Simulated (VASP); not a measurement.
All values below come from r2SCAN meta-GGA, VASP's PBE PAW potentials (set 64) (plane waves; VASP 6.6.1).

A VASP calculation is set up with these files.

INCAR:
```
# general
SYSTEM   =  SiC(110) slab
PREC     =  Normal
ENCUT    =  450   # plane-wave cut-off (eV)
LREAL    =  Auto
LASPH    =  .TRUE.

# electronic loop
EDIFF    =  1E-6   # SCF stop (eV)
NELM     =  100   # most electronic steps
NELMIN   =  4
ALGO     =  Normal   # blocked Davidson
LMIXTAU  =  .TRUE.

# smearing
ISMEAR   =  0   # Gaussian
SIGMA    =  0.05   # width (eV)

# functional
METAGGA  =  R2SCAN

# output
LWAVE    =  .FALSE.
LCHARG   =  .FALSE.
LORBIT   =  11
LVHAR    =  .TRUE.

# other
LDIPOL   =  .TRUE.
IDIPOL   =  3
DIPOL    =  0.5 0.5 0.5
```

File KPOINTS:
```
Regular mesh
0
G
 4 4 1
```

File POSCAR:
```
SiC(110) slab
1.0
  5.0469366740   0.0000000000   0.0000000000
  0.0000000000   5.3248207096   0.0000000000
  0.0000000000   0.0000000000  24.1950375618
Si C
12 12
Direct
  0.0173176373   0.9015274777   0.6566159701
  0.5173176373   0.5984725223   0.6566159701
  0.9999463707   0.4178371381   0.5970661059
  0.4999463707   0.0821628619   0.5970661059
  0.0015697808   0.9148621175   0.5318704901
  0.5015697808   0.5851378825   0.5318704901
  0.0015697808   0.4148621175   0.4681295099
  0.5015697808   0.0851378825   0.4681295099
  0.9999463707   0.9178371381   0.4029338941
  0.4999463707   0.5821628619   0.4029338941
  0.0173176373   0.4015274777   0.3433840299
  0.5173176373   0.0984725223   0.3433840299
  0.3586538357   0.9114171308   0.6587591224
  0.8586538357   0.5885828692   0.6587591224
  0.3724002119   0.4120852740   0.5959974833
  0.8724002119   0.0879147260   0.5959974833
  0.3751121637   0.9159907943   0.5312445355
  0.8751121637   0.5840092057   0.5312445355
  0.3751121637   0.4159907943   0.4687554645
  0.8751121637   0.0840092057   0.4687554645
  0.3724002119   0.9120852740   0.4040025167
  0.8724002119   0.5879147260   0.4040025167
  0.3586538357   0.4114171308   0.3412408776
  0.8586538357   0.0885828692   0.3412408776
```

POTCAR, in this order: Si C (PBE.64 set). Program: vasp_std. Read from the step before: WAVECAR.

Output of the run:

OSZICAR:
```
       N       E                     dE             d eps       ncg     rms          rms(c)
DAV:   1    -0.221587846392E+03   -0.22159E+03   -0.18949E-06   766   0.840E-03    0.144E-04
DAV:   2    -0.221587849023E+03   -0.26315E-05   -0.20306E-07   806   0.336E-03    0.124E-04
DAV:   3    -0.221587851177E+03   -0.21533E-05   -0.12532E-07   703   0.265E-03    0.956E-05
DAV:   4    -0.221587848256E+03    0.29206E-05   -0.15778E-07   686   0.294E-03    0.583E-05
DAV:   5    -0.221587845818E+03    0.24383E-05   -0.28082E-07   686   0.402E-03    0.442E-05
DAV:   6    -0.221587846534E+03   -0.71679E-06   -0.89060E-08   686   0.203E-03
   1 F= -.22158785E+03 E0= -.22158785E+03  d E =-.158285E-11
```

OUTCAR:
```
------------------------ aborting loop because EDIFF is reached ----------------------------------------
  FORCE on cell =-STRESS in cart. coord.  units (eV):
  Direction    XX          YY          ZZ          XY          YZ          ZX
  --------------------------------------------------------------------------------------
  Total        5.7479870     -3.0201543    -13.0913829      0.0000000      0.0000000      0.0000000
  in kB       14.1633900     -7.4418441    -32.2579648      0.0000000      0.0000000      0.0000000
  external PRESSURE =      -8.5121396 kB  Pullay stress =       0.0000000 kB
  volume of cell :      650.22
      direct lattice vectors                 reciprocal lattice vectors
     5.046936674  0.000000000  0.000000000     0.198139994  0.000000000  0.000000000
     0.000000000  5.324820710  0.000000000     0.000000000  0.187799750  0.000000000
     0.000000000  0.000000000 24.195037562     0.000000000  0.000000000  0.041330789
 POSITION                                       TOTAL-FORCE (eV/Angst)
 -----------------------------------------------------------------------------------
      0.08740      4.80047     15.88685        -1.051179     -1.024697     -1.331685
      2.61087      3.18676     15.88685        -1.051179      1.024697     -1.331685
      5.04667      2.22491     14.44604        -0.311542      0.174163      0.303118
      2.52320      0.43750     14.44604        -0.311542     -0.174163      0.303118
      0.00792      4.87148     12.86863        -0.059750      0.168738      0.024938
      2.53139      3.11575     12.86863        -0.059750     -0.168738      0.024938
      0.00792      2.20907     11.32641        -0.059750      0.168738     -0.024938
      2.53139      0.45334     11.32641        -0.059750     -0.168738     -0.024938
      5.04667      4.88732      9.74900        -0.311542      0.174163     -0.303118
      2.52320      3.09991      9.74900        -0.311542     -0.174163     -0.303118
      0.08740      2.13806      8.30819        -1.051179     -1.024697      1.331685
      2.61087      0.52435      8.30819        -1.051179      1.024697      1.331685
      1.81010      4.85313     15.93870         1.043226     -0.496474     -0.173082
      4.33357      3.13410     15.93870         1.043226      0.496474     -0.173082
      1.87948      2.19428     14.42018         0.195161      0.246992      0.651718
      4.40295      0.46813     14.42018         0.195161     -0.246992      0.651718
      1.89317      4.87749     12.85348         0.184085      0.132814      0.341889
      4.41664      3.10974     12.85348         0.184085     -0.132814      0.341889
      1.89317      2.21508     11.34156         0.184085      0.132814     -0.341889
      4.41664      0.44733     11.34156         0.184085     -0.132814     -0.341889
      1.87948      4.85669      9.77486         0.195161      0.246992     -0.651718
      4.40295      3.13054      9.77486         0.195161     -0.246992     -0.651718
      1.81010      2.19072      8.25634         1.043226     -0.496474      0.173082
      4.33357      0.47169      8.25634         1.043226      0.496474      0.173082
 -----------------------------------------------------------------------------------
    total drift:                                0.001588     -0.000000      0.000002
  FREE ENERGIE OF THE ION-ELECTRON SYSTEM (eV)
  ---------------------------------------------------
  free  energy   TOTEN  =      -221.5878465345 eV

  energy  without entropy=     -221.5878465345  energy(sigma->0) =     -221.58784653

 total charge

# of ion       s       p       d       tot
------------------------------------------
    1        0.745   0.947   0.000   1.692
    2        0.745   0.947   0.000   1.692
    3        0.702   0.959   0.000   1.661
    4        0.702   0.959   0.000   1.661
    5        0.705   0.970   0.000   1.675
    6        0.705   0.970   0.000   1.675
    7        0.705   0.970   0.000   1.675
    8        0.705   0.970   0.000   1.675
    9        0.702   0.959   0.000   1.661
   10        0.702   0.959   0.000   1.661
   11        0.745   0.947   0.000   1.692
   12        0.745   0.947   0.000   1.692
   13        0.869   1.638   0.000   2.508
   14        0.869   1.638   0.000   2.508
   15        0.857   1.685   0.000   2.543
   16        0.857   1.685   0.000   2.543
   17        0.854   1.705   0.000   2.558
   18        0.854   1.705   0.000   2.558
   19        0.854   1.705   0.000   2.558
   20        0.854   1.705   0.000   2.558
   21        0.857   1.685   0.000   2.543
   22        0.857   1.685   0.000   2.543
   23        0.869   1.638   0.000   2.508
   24        0.869   1.638   0.000   2.508
--------------------------------------------------
tot         18.927  31.616   0.000  50.544
```
(Selected blocks of OUTCAR.)

This is a static run: the atoms were held fixed at a geometry that is not relaxed, with forces of up to 1.98 eV/Å, so the energy is not that of the relaxed surface.  At this cut-off the stress carries a Pulay error, which pulls relaxed volumes low.

The cell is a thin slab with vacuum, built from SiC (wurtzite, the rare 2H polytype): (110) face.
